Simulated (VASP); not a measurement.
Method: PBEsol GGA, VASP's PBE PAW potentials (set 64) (plane waves; VASP).

The input files of a VASP run:

INCAR:
```
! general
SYSTEM  = InN
PREC    = Accurate
ENCUT   = 520   ! plane-wave cut-off (eV)
LREAL   = F
LASPH   = T

! electronic loop
EDIFF   = 1E-6   ! SCF stop (eV)
NELM    = 100   ! most electronic steps
ALGO    = Normal
LMAXMIX = 4

! smearing
ISMEAR  = 1   ! Methfessel-Paxton
SIGMA   = 0.1   ! width (eV)

! functional
GGA     = PS   ! PBEsol

! ions
IBRION  = 2   ! conjugate gradients
NSW     = 60   ! most ionic steps
ISIF    = 3   ! ions, shape and volume
EDIFFG  = -0.01

! output
LWAVE   = F
LCHARG  = F
```

File KPOINTS:
```
Automatic mesh
0
Gamma
11 11 11
0 0 0
```

**POSCAR**
```
InN
1.0
  0.0000000000   2.4947565978   2.4947565978
  2.4947565978   0.0000000000   2.4947565978
  2.4947565978   2.4947565978   0.0000000000
In N
1 1
direct
  0.0000000000   0.0000000000   0.0000000000
  0.2500000000   0.2500000000   0.2500000000
```

POTCAR, in this order: In_d N (PBE.64 set). Program: vasp_std.

**Question.** What will the output report for the number of irreducible k-points (NKPTS), number of bands (NBANDS), largest plane-wave count, number of space-group operations, FFT grid (NGX, NGY, NGZ)?

**Answer.** 
number of irreducible k-points (NKPTS): 56
number of bands (NBANDS): 13
largest plane-wave count: 869
number of space-group operations: 24
FFT grid (NGX, NGY, NGZ): 28 × 28 × 28

The structure was generated: InN was put into the zinc blende type (F-43m), which need not be its known phase. It was relaxed first. The start is the result of an earlier pass.
